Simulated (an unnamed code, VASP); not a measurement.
# Cross-check of GeSe (honeycomb GeSe, 1 layer) between VASP and the unnamed code, part 2 of 2

One calculation is typed for both programs; each brings its own data sets. How far apart do they land? Of the first pair: The structure shown is the start of the unnamed-code relaxation below; VASP solves that cell, so the two are compared at the walk's first step.

VASP 6.6.1 and the unnamed code.

So far: The structure; the unnamed code: relaxation, PBE; VASP: single point, PBE, start cell, pair 1.

**3. VASP: single point, PBE, start cell, pair 1 (continued)**

Level of this step: PBE; plane waves and PAW (Se, Ge_d) (VASP).

Numbers of over 12 decimals in the logs are rounded to 6 here.

From OUTCAR (step 3):

```text
ion  position               nearest neighbor table
   1  0.667  0.333  0.458-   2 2.57   2 2.57   2 2.57
   2  0.333  0.667  0.542-   1 2.57   1 2.57   1 2.57

  LATTYP: Found a hexagonal cell.
 ALAT       =     3.6700000000
 C/A-ratio  =     4.7547683924

 Subroutine GETGRP returns: Found  6 space group operations
 (whereof  6 operations were pure point group operations)

The static configuration has the point symmetry C_3v.

 Found     19 irreducible k-points:

   k-points           NKPTS =     19   k-points in BZ     NKDIM =     19   number of bands    NBANDS=     16

   dimension x,y,z NGX =    24 NGY =   24 NGZ =  120
   dimension x,y,z NGXF=    48 NGYF=   48 NGZF=  240

   ENCUT  =  410.0 eV  30.13 Ry    5.49 a.u.   6.06  6.06 28.81*2*pi/ulx,y,z

   NELECT =      20.0000    total number of electrons

 k-points in reciprocal lattice and weights: Automatic mesh
   0.00000000  0.00000000  0.00000000       0.007
   0.08333333  0.00000000  0.00000000       0.042
   0.16666667  0.00000000  0.00000000       0.042
   0.25000000  0.00000000  0.00000000       0.042
   0.33333333  0.00000000  0.00000000       0.042
   0.41666667  0.00000000  0.00000000       0.042
   0.50000000  0.00000000  0.00000000       0.021
   0.08333333  0.08333333  0.00000000       0.042
   0.16666667  0.08333333  0.00000000       0.083
[...]
0.33333333  0.25000000  0.00000000       0.083
   0.33333333  0.33333333  0.00000000       0.014

 dipolmoment           0.000000      0.000000     -0.031513 electrons x Angstroem

 average (electrostatic) potential at core
       1 -61.1569       2 -81.9696

 E-fermi :  -2.5673

 k-point     1 :       0.0000    0.0000    0.0000
  band No.  band energies     occupation
    ...
      6     -16.9826      2.00000
      7     -10.0220      2.00000
      8      -3.9452      2.00000
      9      -3.7682      2.00000
     10      -3.7682      2.00000
     11      -1.2134      0.00000
     12       0.8970      0.00000
     13       0.8970      0.00000
     14       1.6062      0.00000
     15       1.9251      0.00000
    ...

 k-point     2 :       0.0833    0.0000    0.0000
  band No.  band energies     occupation
    ...
      6     -16.9124      2.00000
      7     -10.0018      2.00000
      8      -4.4494      2.00000
      9      -3.9006      2.00000
     10      -3.8308      2.00000
     11      -0.7756      0.00000
     12       0.6588      0.00000
     13       1.0181      0.00000
     14       1.7279      0.00000
     15       2.0496      0.00000
    ...

 k-point     3 :       0.1667    0.0000    0.0000
  band No.  band energies     occupation
    ...
      6     -16.7086      2.00000
      7      -9.9756      2.00000
      8      -5.4855      2.00000
      9      -4.2206      2.00000
     10      -3.7612      2.00000
     11      -0.7253      0.00000
     12       0.7515      0.00000
     13       1.2588      0.00000
     14       2.0665      0.00000
     15       2.3546      0.00000
    ...

  Total       -0.0965142     -0.0965142     -0.1266878      0.0000000     -0.0000000      0.0000000
  in kB       -0.7597025     -0.7597024     -0.9972115      0.0000000     -0.0000000      0.0000000
  external PRESSURE =      -0.8388722 kB  Pullay stress =       0.0000000 kB

  energy-cutoff  :      410.00
  volume of cell :      203.54
      direct lattice vectors                 reciprocal lattice vectors
     3.670000000  0.000000000  0.000000000     0.272479564  0.157316161  0.000000000
    -1.835000000  3.178313000  0.000000000     0.000000000  0.314632322  0.000000000
     0.000000000  0.000000000 17.450000000     0.000000000  0.000000000  0.057306590

 POSITION                                       TOTAL-FORCE (eV/Angst)
 -----------------------------------------------------------------------------------
      1.83500      1.05944      8.00000         0.000000      0.000000      0.044772
      0.00000      2.11888      9.45000        -0.000000     -0.000000     -0.044772
 -----------------------------------------------------------------------------------
    total drift:                                0.000001      0.000095      0.000295

  FREE ENERGIE OF THE ION-ELECTRON SYSTEM (eV)
  ---------------------------------------------------
  free  energy   TOTEN  =        -8.3889769836 eV

  energy  without entropy=       -8.3889769835  energy(sigma->0) =       -8.38897698

 vacuum level on the upper side and lower side of the slab         1.873         2.361

 total charge
# of ion       s       p       d       tot
------------------------------------------
    1        1.481   2.289   0.033   3.803
    2        1.291   0.861  10.014  12.166
--------------------------------------------------
tot          2.773   3.150  10.046  15.969

[... 3 further parts left out ...]
```

**4. Comparison**

Known differences besides the potentials themselves: the data sets hold 30 valence electrons in the unnamed code (on its default PAW (the set named soft_2) files) and 20 in VASP; the cutoff is 420 eV in the unnamed code and 410 eV in VASP. Total energies have different zeros and are not compared.

Forces (eV/Å; atoms numbered as in POSCAR):

```csv
atom,"unnamed code x, y, z","VASP x, y, z"
Se1,"0.000, 0.000, 0.077","0.000, 0.000, 0.045"
Ge2,"0.000, 0.000, -0.077","0.000, 0.000, -0.045"
```

The forces differ by 18 meV/Å r.m.s., which is 71.2 % of the r.m.s. force of 0.026 eV/Å (both taken over all components). Where the cell holds vacuum, a pressure given here is an average over it and none of the material.

**5. The unnamed code: relaxation, PBE**

This run makes the geometry at which the two programs are then compared.

The structure compared here is the end of the unnamed-code relaxation.

This is the run of step 2 again, met here at its other cell.

**6. VASP: single point, PBE, cell relaxed in part, pair 2**

The same cell, functional, mesh and smearing now go to VASP, with its own data sets.

The input, INCAR:

```
SYSTEM = GeSe
PREC = Accurate
ENCUT = 500
EDIFF = 1E-06
NELM = 120
ISMEAR = -1
SIGMA = 0.05
LREAL = .FALSE.
ALGO = Normal
GGA = PE
NBANDS = 16
LORBIT = 11
LWAVE = .FALSE.
LCHARG = .FALSE.
ISIF = 2
LDIPOL = .TRUE.
IDIPOL = 3
DIPOL = 0.5 0.5 0.5
LVHAR = .TRUE.
LASPH = .TRUE.
GGA_COMPAT = .FALSE.
EFERMI = MIDGAP
NELMDL = -8
```

The input, POSCAR:

```
GeSe
1.0
    3.6702284134      0.0000000000      0.0000000000
   -1.8351142067      3.1785110437      0.0000000000
    0.0000000000      0.0000000000     17.4500000000
Se Ge
1 1
Direct
    0.6666666667      0.3333333333      0.4586671357
    0.3333333333      0.6666666667      0.5413328643
```

The input, KPOINTS:

```
Automatic mesh
0
Gamma
12 12 1
0 0 0
```

The projector-augmented-wave data sets are Se and Ge_d (PBE family, release 64).

The run is started by

```sh
mpirun -np 1 vasp_std
```

What it wrote:

```text
[... set-up lines as in an earlier step ...]
 entering main loop
       N       E                     dE             d eps       ncg     rms          rms(c)
DAV:   1     0.126126317873E+03    0.12613E+03   -0.90945E+03   608   0.123E+03
DAV:   2     0.837194516184E+01   -0.11775E+03   -0.11459E+03   752   0.268E+02
DAV:   3    -0.790340144429E+01   -0.16275E+02   -0.16232E+02   792   0.103E+02
DAV:   4    -0.847153685098E+01   -0.56814E+00   -0.56805E+00   688   0.225E+01
[...]
DAV:  21    -0.838957109409E+01   -0.56953E-05   -0.15580E-07   600   0.188E-03    0.346E-04
DAV:  22    -0.838957728151E+01   -0.61874E-05   -0.55277E-07   576   0.156E-03    0.286E-04
DAV:  23    -0.838957799598E+01   -0.71447E-06   -0.25137E-08   592   0.771E-04
   1 F= -.83895780E+01 E0= -.83895780E+01  d E =-.627639E-10
```

From OUTCAR (step 6):

```text
  Total       -0.0034111     -0.0034111      0.0260181      0.0000000     -0.0000000     -0.0000000
  in kB       -0.0268470     -0.0268470      0.2047733      0.0000000     -0.0000000     -0.0000000
  external PRESSURE =       0.0503598 kB  Pullay stress =       0.0000000 kB

 POSITION                                       TOTAL-FORCE (eV/Angst)
 -----------------------------------------------------------------------------------
      1.83511      1.05950      8.00374         0.000000     -0.000000     -0.031448
     -0.00000      2.11901      9.44626        -0.000000      0.000000      0.031448
 -----------------------------------------------------------------------------------
    total drift:                                0.000001     -0.000000      0.000148

  FREE ENERGIE OF THE ION-ELECTRON SYSTEM (eV)
  ---------------------------------------------------
  free  energy   TOTEN  =        -8.3895779960 eV

  energy  without entropy=       -8.3895779959  energy(sigma->0) =       -8.38957800

[... 1 part as in an earlier step ...]

[... 2 further parts left out ...]
[key lines of the parts left out:]
E-fermi :  -2.5629
```

**7. Comparison**

What differs besides the data sets and the points named for the pairs above, as far as they apply: the data sets hold 30 valence electrons in the unnamed code (on its default PAW (the set named soft_2) files) and 20 in VASP; the cutoff is 420 eV in the unnamed code and 500 eV in VASP; the unnamed code's pressure holds a Pulay correction, VASP's none. Total energies have different zeros and are not compared.

Both answers:

```csv
quantity,unnamed code,VASP,difference
pressure (GPa),-0.01,0.01,-0.01
gap on the k mesh (eV),2.305,2.290,+0.015
```

The largest component of a force difference here is 33 meV/Å. A gap on the mesh is an upper bound, since the band edges may lie between its points. Where the cell holds vacuum, a pressure given here is an average over it and none of the material.

**8. Summary of results**

```
r.m.s. force difference (single point, PBE, start cell, pair 1)           : 18 meV/Å
r.m.s. force difference (single point, PBE, cell relaxed in part, pair 2) : 19 meV/Å
```

What this shows: The r.m.s. force difference is 19 meV/Å (single point, PBE, cell relaxed in part, pair 2), beyond the 12 meV/Å picked in this series as the mark of a large difference. The data sets hold unlike numbers of valence electrons (30 in the unnamed code and 20 in VASP), so part of the differences may come from the potentials. What causes the difference of the single point, PBE, start cell, pair 1 pair stays open here. What causes the difference of the single point, PBE, cell relaxed in part, pair 2 pair stays open here. How closely two codes agree says nothing of how well the functional describes the real material.

[Lines on the potential files, build, host, timing and source positions are cut from VASP's logs without a mark.]

[Logs are printed without paths, hosts, clocks, repeated set-up lines and the standing remarks that a program may print on its own settings, such as how far it seeks lower states.]

[Hosts, paths, dates, database ids (printed as entryN), source tags and the programs' standing remarks are cut or masked in the printed files.]

[VASP runs that did not converge can be left out without a line of their own.]
